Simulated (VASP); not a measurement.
# NbSiO4 (Amm2) in VASP: single point with r2SCAN

Aim: the single point of NbSiO4 with r2SCAN.

Program: VASP 6.6.1. These are calculated values, not measurements. Logs are shortened: lines on timing, memory, paths and dates and some standing lists are left out, and cuts for length are marked.

## 1. Starting point

Symmetry: Amm2, No. 38, orthorhombic system. The conventional cell has a = 6.040 Å, b = 5.729 Å, c = 8.252 Å, α = 90.00°, β = 90.00°, γ = 90.00°. Nb (site symmetry m) has 6 O at 1.94 to 2.20 Å as nearest neighbours. Si (site symmetry mm2) has 4 O at 1.64 to 1.67 Å as nearest neighbours. Si (site symmetry mm2) has 4 O at 1.62 to 1.65 Å as nearest neighbours. O (site symmetry m) has 1 Si at 1.64 Å as nearest neighbours. O (site symmetry m) is surrounded by 1 Si at 1.67 Å. O (site symmetry m) is surrounded by 1 Si at 1.62 Å. Around O (site symmetry m) lie 1 Si at 1.65 Å.

The cell was built by a generator and needn't be a form met in nature.

## 2. Single point, r2SCAN

The input, INCAR:

```
SYSTEM = NbSiO4
PREC = Accurate
ENCUT = 520
EDIFF = 1E-6
ISMEAR = 0
SIGMA = 0.1
LREAL = .FALSE.
LASPH = .TRUE.
NELM = 150
ALGO = Normal
ISIF = 2
LWAVE = .FALSE.
LCHARG = .FALSE.
METAGGA = R2SCAN
LMIXTAU = .TRUE.
NBANDS = 53
KPAR = 8
```

The input, KPOINTS:

```
regular mesh
0
G
  5 5 5
  0 0 0
```

The input, POSCAR:

```
NbSiO4                                  
1.0
    6.0396995439      0.0000000000      0.0000000000
    0.0000000000      2.8647059073      4.1262336759
    0.0000000000     -2.8647059073      4.1262336759
  Nb              Si              O             
     2     2     8
Direct
     0.7676178295380878    0.9896645904565025    0.9896645904565025
     0.2323821704619122    0.9896645904565025    0.9896645904565025
     0.5000000000000000    0.6354146850475695    0.6354146850475695
     0.0000000000000000    0.3401465852110774    0.3401465852110774
     0.2851948148040293    0.7574926852020961    0.7574926852020961
     0.7148051851959706    0.7574926852020961    0.7574926852020961
     0.5000000000000000    0.2802039876828454    0.7683612574360852
     0.5000000000000000    0.7683612574360852    0.2802039876828454
     0.2176408809020500    0.2258780309410943    0.2258780309410943
     0.7823591190979501    0.2258780309410943    0.2258780309410943
     0.0000000000000000    0.2285343905315958    0.6915152108914423
     0.0000000000000000    0.6915152108914423    0.2285343905315958
```

Potentials or basis: VASP PAW PBE potentials, release 64 (Nb_sv, Si, O).

Command:

```console
> cat potpaw_PBE.64/Nb_sv/POTCAR potpaw_PBE.64/Si/POTCAR potpaw_PBE.64/O/POTCAR > POTCAR
> mpirun -np 8 vasp_std > vasp.out
```

OUTCAR:

```text
SYSTEM = NbSiO4
   PREC = Accurate
   ENCUT = 520
   EDIFF = 1E-6
   ISMEAR = 0
   LREAL = .FALSE.
   LASPH = .TRUE.
   NELM = 150
   ISIF = 2
   METAGGA = R2SCAN

 ion  position               nearest neighbor table
   1  0.768  0.990  0.990-   6 1.94  10 1.95  11 2.10  12 2.10   8 2.20   7 2.20   2 2.81
   2  0.232  0.990  0.990-   5 1.94   9 1.95  11 2.10  12 2.10   8 2.20   7 2.20   1 2.81
   3  0.500  0.635  0.635-   5 1.64   6 1.64   7 1.67   8 1.67
   4  0.000  0.340  0.340-   9 1.62  10 1.62  11 1.65  12 1.65
   5  0.285  0.757  0.757-   3 1.64   2 1.94
   6  0.715  0.757  0.757-   3 1.64   1 1.94
   7  0.500  0.280  0.768-   3 1.67   2 2.20   1 2.20
   8  0.500  0.768  0.280-   3 1.67   2 2.20   1 2.20
   9  0.218  0.226  0.226-   4 1.62   2 1.95
  10  0.782  0.226  0.226-   4 1.62   1 1.95
  11  0.000  0.229  0.692-   4 1.65   2 2.10   1 2.10
  12  0.000  0.692  0.229-   4 1.65   2 2.10   1 2.10

  LATTYP: Found a base centered orthorhombic cell.
 ALAT       =     5.7294118146
 B/A-ratio  =     1.4403690324
 C/A-ratio  =     1.0541569954

  Lattice vectors:

 A1 = (   0.0000000000,   2.8647059073,  -4.1262336759)
 A2 = (   0.0000000000,   2.8647059073,   4.1262336759)
 A3 = (   6.0396995439,   0.0000000000,   0.0000000000)

Analysis of symmetry for initial positions (statically):
=====================================================================
 Subroutine PRICEL returns:
 Original cell was already a primitive cell.

 Routine SETGRP: Setting up the symmetry group for a
 base centered orthorhombic supercell.

 Subroutine GETGRP returns: Found  4 space group operations
 (whereof  4 operations were pure point group operations)
 out of a pool of  8 trial point group operations.

The static configuration has the point symmetry C_2v.

Analysis of symmetry for dynamics (positions and initial velocities):
=====================================================================
 Subroutine PRICEL returns:
 Original cell was already a primitive cell.

 Routine SETGRP: Setting up the symmetry group for a
 base centered orthorhombic supercell.

 Subroutine GETGRP returns: Found  4 space group operations
 (whereof  4 operations were pure point group operations)
 out of a pool of  8 trial point group operations.

The dynamic configuration has the point symmetry C_2v.

 Subroutine INISYM returns: Found  4 space group operations
 (whereof  4 operations are pure point group operations),
 and found     1 'primitive' translations

----------------------------------------------------------------------------------------

                                     Primitive cell

  volume of cell :     142.7839

  direct lattice vectors                    reciprocal lattice vectors
     6.039699544  0.000000000  0.000000000     0.165571150  0.000000000  0.000000000
     0.000000000  2.864705907  4.126233676     0.000000000  0.174537986  0.121175881
     0.000000000 -2.864705907  4.126233676     0.000000000 -0.174537986  0.121175881

  length of vectors
     6.039699544  5.023180694  5.023180694     0.165571150  0.212478476  0.212478476

  position of ions in fractional coordinates (direct lattice)
     0.767617830  0.989664590  0.989664590
     0.232382170  0.989664590  0.989664590
     0.500000000  0.635414685  0.635414685
     0.000000000  0.340146585  0.340146585
     0.285194815  0.757492685  0.757492685
     0.714805185  0.757492685  0.757492685
     0.500000000  0.280203988  0.768361257
     0.500000000  0.768361257  0.280203988
     0.217640881  0.225878031  0.225878031
     0.782359119  0.225878031  0.225878031
     0.000000000  0.228534391  0.691515211
     0.000000000  0.691515211  0.228534391

  ion indices of the primitive-cell ions
   primitive index   ion index
                 1           1
                 2           2
                 3           3
                 4           4
                 5           5
                 6           6
                 7           7
                 8           8
                 9           9
                10          10
                11          11
                12          12

----------------------------------------------------------------------------------------

 KPOINTS: regular mesh

Automatic generation of k-mesh.
 Grid dimensions read from file:
 generate k-points for:    5    5    5

 Generating k-lattice:

  Cartesian coordinates                     Fractional coordinates (reciprocal lattice)
     0.033114230  0.000000000  0.000000000     0.200000000  0.000000000  0.000000000
     0.000000000  0.034907597  0.024235176     0.000000000  0.200000000 -0.000000000
     0.000000000 -0.034907597  0.024235176     0.000000000 -0.000000000  0.200000000

  Length of vectors
     0.033114230  0.042495695  0.042495695

  Shift w.r.t. Gamma in fractional coordinates (k-lattice)
     0.000000000  0.000000000  0.000000000

 Subroutine IBZKPT returns following result:
 ===========================================

 Found     27 irreducible k-points:

 Following reciprocal coordinates:
            Coordinates               Weight
  0.000000  0.000000  0.000000      1.000000
  0.200000  0.000000  0.000000      2.000000
  0.400000  0.000000  0.000000      2.000000
  0.000000  0.200000  0.000000      4.000000
  0.200000  0.200000  0.000000      8.000000
  0.400000  0.200000  0.000000      8.000000
[... 16 lines left out ...]
  0.200000  0.400000  0.400000      4.000000
  0.400000  0.400000  0.400000      4.000000
 [... further k-points ...]
   k-points           NKPTS =     27   k-points in BZ     NKDIM =     27   number of bands    NBANDS=     53
   number of dos      NEDOS =    301   number of ions     NIONS =     12
   total plane-waves  NPLWV =  76800
   dimension x,y,z NGX =    48 NGY =   40 NGZ =   40
   dimension x,y,z NGXF=    96 NGYF=   80 NGZF=   80
   ions per type =               2   2   8
   NGX,Y,Z   is equivalent  to a cutoff of  13.21, 13.24, 13.24 a.u.
   NGXF,Y,Z  is equivalent  to a cutoff of  26.42, 26.48, 26.48 a.u.
 SYSTEM =  NbSiO4
   PREC   = accura    normal or accurate (medium, high low for compatibility)
   ISTART =      0    job   : 0-new  1-cont  2-samecut
   ICHARG =      2    charge: 1-file 2-atom 10-const
   ISPIN  =      1    spin polarized calculation?
   LNONCOLLINEAR =      F non collinear calculations
   LSORBIT =      F    spin-orbit coupling
   LASPH  =      T    aspherical Exc in radial PAW
   ENCUT  =  520.0 eV  38.22 Ry    6.18 a.u.  11.23  9.34  9.34*2*pi/ulx,y,z
   NELM   =    150;   NELMIN=  2; NELMDL= -5     # of ELM steps
   EDIFF  = 0.1E-05   stopping-criterion for ELM
   LREAL  =      F    real-space projection
   EDIFFG = 0.1E-04   stopping-criterion for IOM
   NSW    =      0    number of steps for IOM
   IBRION =     -1    ionic relax: 0-MD 1-quasi-New 2-CG
   NFREE  =      0    steps in history (QN), initial steepest desc. (CG)
   ISIF   =      2    stress and relaxation
   ISYM   =      2    0-nonsym 1-usesym 2-fastsym
   POTIM  = 0.5000    time-step for ionic-motion
   TEBEG  =    0.0;   TEEND  =   0.0 temperature during run
   PSTRESS=    0.0 pullay stress
   NELECT =      82.0000    total number of electrons
   NUPDOWN=      -1.0000    fix difference up-down
   EMIN   =  10.00;   EMAX   =-10.00  energy-range for DOS
   EFERMI =   0.00;   METHOD = LEGACY
   ISMEAR =     0;   SIGMA  =   0.10  broadening in eV -4-tet -1-fermi 0-gaus
   EFERMI_NEDOS =   21; number of points for ismear=-14 and -15
   IALGO  =     38    algorithm
   IMIX   =      4    mixing-type and parameters
     AMIX     =   0.40;   BMIX     =  1.00
     AMIX_MAG =   1.60;   BMIX_MAG =  1.00
  volume/ion in A,a.u.               =      11.90        80.30
  Fermi-wavevector in a.u.,A,eV,Ry     =   1.360775  2.571492 25.194032  1.851709
  Thomas-Fermi vector in A             =   2.487408
   LORBIT       =      0    0 simple, 1 ext, 2 COOP (PROOUT), +10 PAW based schemes
   METAGGA = R2SCAN    functional components
   LHFCALC =     F    Hartree Fock is set to
   AEXX    =    0.0000 exact exchange contribution
   IVDW    =     0    specifies the selected vdW correction
   LEPSILON=     F    determine dielectric tensor
   LRPA    =     F    only Hartree local field effects (RPA)
 non-spin polarized calculation
 Gauss-broadening in eV      SIGMA  =   0.10
  energy-cutoff  :      520.00
  volume of cell :      142.78
 maximum number of plane-waves:      3868
 NGX is ok and might be reduce to    48
   NGX = 23   NGY = 19   NGZ = 19

 number of electron      81.9999997 magnetization

 Free energy of the ion-electron system (eV)
  ---------------------------------------------------
  ext. energy  EPLUGINS =         0.00000000
  ---------------------------------------------------
  free energy    TOTEN  =      -148.90966460 eV

  energy without entropy =     -148.90966460  energy(sigma->0) =     -148.90966460

 E-fermi :   6.2328     XC(G=0): -11.1213

 val. band max:        5.7253862950   @ k =   0.4000  -0.2000   0.2000
 cond. band min:       6.6541198248   @ k =   0.0000   0.4000   0.4000
 fundamental gap:      0.9287335297
 Fermi energy:         6.2328229935

 k-point     1 :       0.0000    0.0000    0.0000
  band No.  band energies     occupation
      1     -52.5070      2.00000
      2     -52.4218      2.00000
      3     -28.2542      2.00000
      4     -28.1330      2.00000
      5     -28.1232      2.00000
      6     -27.8166      2.00000
[... 45 lines left out ...]
     52      12.9957      0.00000
     53      13.9317      0.00000
[... 1286 lines left out ...]
     52      13.4074      0.00000
     53      13.9539      0.00000

 [... further k-points ...]

------------------------ aborting loop because EDIFF is reached ----------------------------------------

  FORCE on cell =-STRESS in cart. coord.  units (eV):
  Direction    XX          YY          ZZ          XY          YZ          ZX
  --------------------------------------------------------------------------------------
  -------------------------------------------------------------------------------------
  Total       -4.5683157     -4.1062464     -4.7503115      0.0000000      0.0000000      0.0000000
  in kB      -51.2610498    -46.0761731    -53.3032243      0.0000000      0.0000000      0.0000000
  external PRESSURE =     -50.2134824 kB  Pullay stress =       0.0000000 kB

 VOLUME and BASIS-vectors are now :
 -----------------------------------------------------------------------------
  energy-cutoff  :      520.00
  volume of cell :      142.78
      direct lattice vectors                 reciprocal lattice vectors
     6.039699544  0.000000000  0.000000000     0.165571150  0.000000000  0.000000000
     0.000000000  2.864705907  4.126233676     0.000000000  0.174537986  0.121175881
     0.000000000 -2.864705907  4.126233676     0.000000000 -0.174537986  0.121175881

 POSITION                                       TOTAL-FORCE (eV/Angst)
 -----------------------------------------------------------------------------------
      4.63618      0.00000      8.16717         0.182903      0.000000      0.022964
      1.40352      0.00000      8.16717        -0.182903      0.000000      0.022964
      3.01985      0.00000      5.24374         0.000000      0.000000      0.117163
      0.00000      0.00000      2.80705         0.000000      0.000000     -0.013834
      1.72249      0.00000      6.25118         0.290873      0.000000     -0.135961
      4.31721      0.00000      6.25118        -0.290873      0.000000     -0.135961
      3.01985     -1.39843      4.32663         0.000000      0.201768      0.170036
      3.01985      1.39843      4.32663         0.000000     -0.201768      0.170036
      1.31449      0.00000      1.86405        -0.361789      0.000000      0.130056
      4.72521      0.00000      1.86405         0.361789      0.000000      0.130056
      0.00000     -1.32630      3.79634         0.000000      0.259083     -0.238760
      0.00000      1.32630      3.79634         0.000000     -0.259083     -0.238760
 -----------------------------------------------------------------------------------
    total drift:                                0.000000      0.000001     -0.000718

  FREE ENERGIE OF THE ION-ELECTRON SYSTEM (eV)
  ---------------------------------------------------
  free  energy   TOTEN  =      -148.9096646035 eV

  energy  without entropy=     -148.9096646035  energy(sigma->0) =     -148.90966460
```

Run time: 86 s. Hardware: 8 MPI ranks of Intel Xeon 6975P-C (Granite Rapids), shared host; peak memory 0.43 GiB.

Results:

| Property | Result |
| --- | --- |
| Free energy | -148.9097 eV |
| Pressure | -5.0 GPa |
| Largest force | 0.384 eV/Å |
| Band gap on the k mesh | 0.93 eV, indirect (least direct gap 1.40 eV) |

Forces on the atoms (eV/Å):
```
Nb   0.183  0.000  0.023
Nb  -0.183  0.000  0.023
Si   0.000  0.000  0.117
Si   0.000  0.000 -0.014
O    0.291  0.000 -0.136
O   -0.291  0.000 -0.136
O    0.000  0.202  0.170
O    0.000 -0.202  0.170
O   -0.362  0.000  0.130
O    0.362  0.000  0.130
O    0.000  0.259 -0.239
O    0.000 -0.259 -0.239
```

Stress tensor (GPa, compression positive):
```
-5.13  0.00  0.00
 0.00 -4.61  0.00
 0.00  0.00 -5.33
```

Caveat: the PAW data sets were made with another functional, which shifts forces and pressure a little; an odd mesh through Γ misses points on the zone boundary, where band edges often lie.
